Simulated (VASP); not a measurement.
Data:

```xyz
1
Lattice="0.0000 1.7598 1.7598 1.7598 0.0000 1.7598 1.7598 1.7598 0.0000" Properties=species:S:1:pos:R:3 pbc="T T T"
Cu     0.0000     0.0000     0.0000
```

Computed with LDA (Ceperley-Alder, Perdew-Zunger), VASP's LDA PAW potentials (set 64) (plane waves; VASP). Settings: 480 eV cut-off, 22×22×22 Γ-centred mesh, first-order Methfessel-Paxton smearing of 0.10 eV, potentials Cu.

Stress in GPa, positive for a compressed cell; the cube axes lie along x, y and z, and the ions stay on their sites.

```csv
strain,σxx,σyy,σzz
none,0.32,0.32,0.32
"εxx = +0.5 %, εyy = +0.5 %",-1.61,-1.61,-1.31
"εxx = -0.5 %, εyy = -0.5 %",2.40,2.40,1.99
"εxx = +1.0 %, εyy = +1.0 %",-3.42,-3.42,-2.87
"εxx = -1.0 %, εyy = -1.0 %",4.59,4.59,3.77
"εxx = +1.5 %, εyy = +1.5 %",-5.15,-5.15,-4.32
"εxx = -1.5 %, εyy = -1.5 %",6.88,6.88,5.68
"εxx = +2.0 %, εyy = +2.0 %",-6.81,-6.81,-5.64
"εxx = -2.0 %, εyy = -2.0 %",9.30,9.30,7.68
```

Task: Fit C11 and C12 to these rows, and predict the stress for εxx = -3.0 %, εyy = -3.0 %.

Result: Least squares on Δσ_i = −C11 ε_i − C12 (ε_j + ε_k) over all components shown gives C11 = 235 GPa and C12 = 166 GPa, and so σxx, σyy, σzz = 12.38, 12.38, 10.31 GPa. The run gave 14.53, 14.53, 12.04 GPa; the difference holds the non-linear terms and numerical noise.

Left out are shears, moved atoms, failed runs and, from the fit, strains over 2.5 %.

The compound is Cu in the fcc structure.
